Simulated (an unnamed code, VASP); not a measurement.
# TaS2 (1T-TaS2 bilayer, AA) in two plane-wave programs

One calculation is typed for both programs; each brings its own data sets. How far apart do they land? The structure shown is the end of the unnamed-code relaxation below.

Program: the unnamed code. Level of theory: plane waves, with VASP 6.6.1 beside it; PBEsol with D3(BJ). Results are calculated unless marked as measured.

## (1) Starting point

The cell holds 6 atoms: 4 S and 2 Ta. Its edges and angles: a = 3.288 Å, b = 3.288 Å, c = 50.976 Å, α = 90.0°, β = 90.0°, γ = 120.0°. Vacuum lies along c.

## (2) the unnamed code: relaxation, PBEsol with D3(BJ)

The unnamed code runs on its default PAW (the set named soft_2) files.

This run makes the geometry at which the two programs are then compared.

File input.yaml:

```yaml
crystal:
  lattice:
    - [3.34, 0.0, 0.0]
    - [-1.67, 2.8925248486, 0.0]
    - [0.0, 0.0, 50.9759204895]
  atoms:
    - { symbol: S, position: [0.6666666667, 0.3333333333, 0.4021506586] }
    - { symbol: Ta, position: [0.0, 0.0, 0.4363625004], spin: 1.0 }
    - { symbol: S, position: [0.3333333333, 0.6666666667, 0.4705743421] }
    - { symbol: S, position: [0.6666666667, 0.3333333333, 0.5294256579] }
    - { symbol: Ta, position: [0.0, 0.0, 0.5636374996], spin: 1.0 }
    - { symbol: S, position: [0.3333333333, 0.6666666667, 0.5978493414] }
  periodic: [true, true, false]
magnetization:
  spin_polarized: true
kpoints:
  mp_grid: { grid: [12, 12, 1] }
hamiltonian:
  xc: pbesol
  dispersion: d3bj
scf:
  occupations: { method: fermi_dirac, width: 0.05 }
  convergence: { dr2_threshold: 1.0e-09 }
relax:
  f_tol: 0.004
  max_steps: 90
  cell: {}
output:
  write_potential: true
  write_density: true
  volumetric_format: npy
```

Command:

```sh
> dft run input.yaml --threads 4 --pin off --max-ram 12288MiB --backend cpu --events-out ev --progress --plain --runs-dir out
```

Numbers of over 12 decimals in the logs are rounded to 6 here.

Output:

```text
Warning: relax.cell: scf.convergence.dr2_threshold = 1e-9 eV is looser than the 1.50361845934e-10 eV advised for a relaxation that steers and ends on the stress (1e-10 eV for each atom of the cell: 6, times the square of relax.cell.stress_2d_tol = 0.05 N/m over 20.0 Å (the atoms' height at the walk's start and 5 Å past either face), 2.503e-2 GPa, over a crystal's default 0.05). What an SCF threshold leaves in a stress goes as its square root, and in the free energy as the threshold itself, and one threshold admits the most on a small cell: [figures from the program's tests cut] Set scf.convergence.dr2_threshold to 1.50361845934e-10 eV or tighter. [rest of the remark cut]
Engine: dft, aarch64-unknown-linux-gnu
Pseudopotentials: kind: paw
Pseudopotential: S, paw, valence charge 6, recommended cutoff 420 eV (normal), S.paw
Pseudopotential: Ta, paw, valence charge 13, recommended cutoff 420 eV (normal), Ta.paw
Functional definition: PBEsol
  exchange = pbesol_x
  correlation = pbesol_c
Crystal: 6 atoms, lattice volume = 492.480 Å³
Basis set: ecut = 420 eV, 9747 PW (Γ), exchange–correlation on 48×48×720 points (8 copies of the dense FFT grid, shifted against one another)
Bands: 32, of which v1, the nominal top of the filled ones, is band 25 counted from 1 (24 counted from 0)
Symmetry: 12 space group operations
Space group: P-3m1 (ITA 164), of the structure as read, at distance tolerance 7.9e-5 Å
Magnetic group: BNS 164.85 (UNI 1315), of the structure as read, at distance tolerance 7.9e-5 Å
k-points: 19 of 144
Non-local potential: S, projectors of the file, l = 0: 2, l = 1: 2, l = 2: 2
Non-local potential: Ta, projectors of the file, l = 0: 3, l = 1: 2, l = 2: 2, l = 3: 1
PAW form: soft (Blöchl's): semilocal exchange-correlation on the pseudo side does not see the compensation charge
PAW frozen core: S, regenerated for the run's functional, and the local potential with it (the file was generated under x = pbe(κ = 0.804, μ = 0.219515), c = pbe(β = 0.066725))
PAW frozen core: Ta, regenerated for the run's functional, and the local potential with it (the file was generated under x = pbe(κ = 0.804, μ = 0.219515), c = pbe(β = 0.066725))
PAW one-centre angular grid: S, 110 points (default); XC on 64 Gauss nodes
PAW one-centre angular grid: Ta, 590 points (default); XC on 64 Gauss nodes
Initial density: superposition of atomic densities (neutral atoms: chi_scale 0, normalization atom)
Starting moments: Σ|m| = 2 μB on 2 of 6 sites
Initial wavefunctions: pseudopotential atomic-orbital guess
Functional: x = pbesol(κ = 0.804, μ = 0.123457), c = pbesol(β = 0.046)
SCF iter   1: F=—  HF=-23160.262575 eV  |F-HF|=—  |Δ(HF+E_count)|=         —  Δρ=1.37e-2 (↑1.37e-2 ↓9.94e-3)  dr2=3.61e0  dr2_m=9.70e-2  M=0.846 μB ∫|m|=1.110 μB  β_m=0.30  ethr=3.10e-3  ⟨swp⟩=11.8  Hψ=8476  notcnv=0
Mixer restart at iter 1: flushing history
preconditioner: auto → LDOS  [metal: Δε(μ)=0.033 eV  Ē_g=7.992 eV  σ=0.050 eV  W_gap=0.16  n_scr=30 (ndim 8)  ℏωp=9.8 eV  f_vac=0.727  D(μ)=2.60/eV (n_scr^D=14)]
spin=Collinear: LDOS preconditioning applied to the charge; magnetization (m = ρ↑ − ρ↓) channel mixes plain (no charge-response kernel on spin).
SCF iter   2: F=—  HF=-23159.600772 eV  |F-HF|=—  |Δ(HF+E_count)|=   6.62e-1  Δρ=9.18e-3 (↑9.18e-3 ↓6.31e-3)  dr2=1.31e0  dr2_m=5.77e-2  M=0.727 μB ∫|m|=1.003 μB  β_m=0.50  ethr=3.10e-3  ⟨swp⟩=2.9  Hψ=2280  notcnv=0  defer=41
SCF iter   3: F=—  HF=-23159.414840 eV  |F-HF|=—  |Δ(HF+E_count)|=   1.86e-1  Δρ=2.75e-3 (↑2.75e-3 ↓2.34e-3)  dr2=3.49e-2  dr2_m=1.27e-2  M=0.458 μB ∫|m|=0.698 μB  β_m=0.66  ethr=2.63e-3  ⟨swp⟩=4.3  Hψ=3017  notcnv=0  defer=41
SCF iter   4: F=—  HF=-23159.490417 eV  |F-HF|=—  |Δ(HF+E_count)|=         —  Δρ=1.95e-3 (↑1.95e-3 ↓1.49e-3)  dr2=4.08e-3  dr2_m=1.31e-2  M=0.132 μB ∫|m|=0.267 μB  β_m=0.66  ethr=6.98e-5  ⟨swp⟩=3.2  Hψ=2946  notcnv=0  defer=41
SCF iter   5: F=—  HF=-23159.492659 eV  |F-HF|=—  |Δ(HF+E_count)|=   2.24e-3  Δρ=8.56e-4 (↑7.62e-4 ↓8.56e-4)  dr2=2.33e-4  dr2_m=2.90e-3  M=0.069 μB ∫|m|=0.151 μB  β_m=0.83  ethr=8.15e-6  ⟨swp⟩=3.1  Hψ=2654  notcnv=0  defer=41
SCF iter   6: F=—  HF=-23159.494303 eV  |F-HF|=—  |Δ(HF+E_count)|=   1.64e-3  Δρ=2.12e-4 (↑2.12e-4 ↓1.79e-4)  dr2=9.35e-5  dr2_m=1.61e-4  M=0.017 μB ∫|m|=0.039 μB  β_m=0.82  ethr=4.66e-7  ⟨swp⟩=4.6  Hψ=3495  notcnv=0  defer=41
[...]
SCF iter   1: F=—  HF=-23160.974486 eV  |F-HF|=—  |Δ(HF+E_count)|=         —  Δρ=7.52e-6 (↑7.52e-6 ↓7.52e-6)  dr2=1.16e-7  dr2_m=6.08e-12  M=-0.000 μB ∫|m|=0.000 μB  β_m=0.65  ethr=8.75e-8  ⟨swp⟩=6.5  Hψ=16254  notcnv=0
preconditioner: auto → LDOS  [metal: Δε(μ)=0.057 eV  Ē_g=8.391 eV  σ=0.050 eV  W_gap=0.27  n_scr=26 (ndim 8)  ℏωp=9.9 eV  f_vac=0.756  D(μ)=2.83/eV (n_scr^D=16)]
spin=Collinear: LDOS preconditioning applied to the charge; magnetization (m = ρ↑ − ρ↓) channel mixes plain (no charge-response kernel on spin).
SCF iter   2: F=—  HF=-23160.974370 eV  |F-HF|=—  |Δ(HF+E_count)|=   1.16e-4  Δρ=2.61e-6 (↑2.61e-6 ↓2.61e-6)  dr2=1.61e-8  dr2_m=1.67e-12  M=-0.000 μB ∫|m|=0.000 μB  β_m=0.62  ethr=2.32e-10  ⟨swp⟩=4.2  Hψ=3659  notcnv=0
SCF iter   3: F=—  HF=-23160.974370 eV  |F-HF|=—  |Δ(HF+E_count)|=   2.03e-8  Δρ=3.49e-7 (↑3.49e-7 ↓3.49e-7)  dr2=1.48e-9  dr2_m=2.53e-13  M=-0.000 μB ∫|m|=0.000 μB  β_m=0.57  ethr=3.23e-11  ⟨swp⟩=3.6  Hψ=2812  notcnv=0
SCF iter   4: F=-23160.974370 eV  HF=-23160.974370 eV  |F-HF|=1.51e-9  |Δ(HF+E_count)|=   3.91e-9  Δρ=1.02e-7 (↑1.01e-7 ↓1.02e-7)  dr2=1.05e-10  dr2_m=8.25e-14  M=-0.000 μB ∫|m|=0.000 μB  ethr=2.00e-12  ⟨swp⟩=13.8  Hψ=10914  notcnv=0
the starting moments were not kept: the SCF closed with an absolute magnetisation of 7.5e-7 μB, where they sum to 2 μB in size (2 sites). That is at most 0.1 of that sum. Measured as dr2_m measures the in/out step, that magnetisation stands 3.3e-14 eV from none, at or under the dr2_threshold of 1.0e-9 eV: it is no larger than a step whose dr2_m would equal this threshold.
SCF 9 converged in 4 iterations: F = -23160.974370 eV  dr2 = 1.05e-10
relax step   9: F+E_penalty+E_count = -23160.97436973 eV  Δ(F+E_penalty+E_count) = +4.769e-4 eV  max|allowed force component| = 6.980e-4 eV/Å  Δτ_max = 0.0000 Å  P = -0.002 N/m  Ω = 477.230 Å³  fix = [c, alpha, beta]  reactions: c -0.000 N/m  stress off target by 2.27e-3 N/m on what of the cell is left free  SCF on the basis re-selected at this cell (its energy is not comparable with the rows above)  (4 SCF iters)
basis re-selected at this cell: Δ(F+E_penalty+E_count) = +4.769e-4 eV, ΔP = -0.002 N/m vs the last step (what re-selecting the basis moved, of the pressure what is left beyond the Pulay correction that the steps carried, after the strain that the cell walked since its last selection, with what the two solves' SCF thresholds leave and, on support functions, any second-order correction that the steps lacked; it is no m [...]
WARN: The output density's exchange-correlation potential varies sharply where the density is thin. Do not read a vacuum level from v_tot or v_xc, or from such a field of the output density. On a cell that repeats whose density bears no net charge and no dipole along the vacuum's axis use v_es (v_loc + v_h of the components); under efield.dipole_correction with no amplitude use v_es + v_field, which holds any externa [...]
SCF converged after 4 iterations
Magnetization: -0.0000 μB (25.0000 up, 25.0000 down)
Absolute magnetization: 0.0000 μB (∫|ρ↑−ρ↓|, with the PAW one-centre terms)
Spin contamination: 0.0000 ħ² per cell (⟨S²⟩ above its minimum at these occupations)
Per-site moments (μB) at R_I (Å): [(-8.918849078097384e-9, 1.011352), (-1.40749225707271e-7, 1.008561), (6.50294994827071e-8, 1.008561), (6.502949948327796e-8, 1.008561), (-1.4074922569700942e-7, 1.008561), (-8.918849067607126e-9, 1.011352)]
Free energy (F): -23160.974370 eV
Harris-Foulkes:  -23160.974370 eV  (|F-HF|=1.51e-9)
Internal energy: -23160.950948 eV  (E = F + TS)
E sigma→0 (E₀):  -23160.962659 eV
Entropy (-TS):   -0.023422 eV (-3.904 meV/atom)
Fermi energy:    -5.179133 eV
--- Per-component energies (eV) ---
  E_band       = -1157.681836
  E_kinetic    = 1163.983713
  E_local      = -225554.657195  (includes V_loc(G=0)·N_el)
  E_nonlocal   = 149.124093
  E_hartree    = 112047.632942
  E_xc         = -820.980737
  E_vxc        = -760.333712  (∫ρ·V_xc dr)
  E_paw        = -18882.197673  (= ΣΔE_a)
  E_vpaw       = -251.065925  (= ΣTr[D̂ρ^β])
  E_aug_tail   = 0.000296  (compensation charges beyond the density's cutoff)
  E_ewald      = 108737.389669
  E_disp       = -1.921146  (pairwise vdW)
  E_core_change = 0.675090  (= ΣΔE_core)
  E_smearing   = -0.023422  (= −TS)
  E_closure    = -0.000000  (closes the sum)
  Σ components = -23160.974370   (vs F -23160.974370, Δ=0.00e0)
--- Forces (eV/Å), atoms counted from 1 ---
  atom   1  S     -0.00000000    -0.00000000    -0.00069799
  atom   2  Ta    -0.00000000    -0.00000000     0.00045898
  atom   3  S      0.00000000     0.00000000    -0.00062643
  atom   4  S     -0.00000000     0.00000000     0.00062643
  atom   5  Ta     0.00000000     0.00000000    -0.00045898
  atom   6  S      0.00000000     0.00000000     0.00069799
  max |Σ_I F_I| component: 1.08e-19 eV/Å
--- 2D stress c σ (N/m, compression-positive) ---
       -0.002272      -0.000000       0.000000
        0.000000      -0.002272       0.000000
        0.000000       0.000000      -0.000000
  P = ½ c Tr σ = -0.0023 N/m
--- Band table (eV; the first three rows and the last of 38) ---
  k-point 0 ↑: bands = [... 21 lower, -5.7769, -5.6051, -5.6051, -5.0609, -4.9485, -4.9485, -4.9168, -4.9168, ... 3 higher]
  k-point 1 ↑: bands = [... 21 lower, -6.4831, -6.2397, -6.0670, -5.0880, -4.8560, -4.5197, -4.4658, -4.4301, ... 3 higher]
  k-point 2 ↑: bands = [... 21 lower, -6.8042, -6.7391, -6.6193, -5.3569, -5.1306, -4.1163, -3.8544, -3.7895, ... 3 higher]
  k-point 18 ↓: bands = [... 21 lower, -8.6991, -8.6991, -8.4114, -3.7470, -3.7470, -3.4848, -3.4431, -3.1849, ... 3 higher]
  the weakly bound empty levels are not read free of the cell's end (no_gap_told)
--- Relaxed structure (8 steps of the walk, 7 accepted, 1 SCFs on fresh bases) ---
  F+E_penalty+E_count = -23160.97436973 eV   max|allowed force component| = 6.980e-4 eV/Å   (the final SCF, on the basis selected at the relaxed cell)
  cell:  # Å, volume = 477.2302 Å³
    - [3.287881, 0.0, 0]
    - [-1.643941, 2.847389, 0]
    - [0, 0, 50.9759204895]
  atoms:
    - { symbol: S, position: [0.666667, 0.333333, 0.414684] }
    - { symbol: Ta, position: [0, 0, 0.445123] }
    - { symbol: S, position: [0.333333, 0.666667, 0.475353] }
    - { symbol: S, position: [0.666667, 0.333333, 0.524647] }
    - { symbol: Ta, position: [0, 0, 0.554877] }
    - { symbol: S, position: [0.333333, 0.666667, 0.585316] }
```

Run time: 1.9 min. Hardware: 4 threads of Arm Neoverse V1, shared host; peak memory 1.2 GiB.

Reading the cycles: dr2 is the Hartree energy of the density residual (eV), the measure of convergence; HF is the Harris–Foulkes estimate of the energy, which meets the free energy F at convergence.

(Part 1 of 2 ends here.)

[Lines on the potential files, build, host, timing and source positions are cut from VASP's logs without a mark.]

[Logs are printed without paths, hosts, clocks, repeated set-up lines and the standing remarks that a program may print on its own settings, such as how far it seeks lower states.]

[Hosts, paths, dates, database ids (printed as entryN), source tags and the programs' standing remarks are cut or masked in the printed files.]

[VASP runs that did not converge can be left out without a line of their own.]
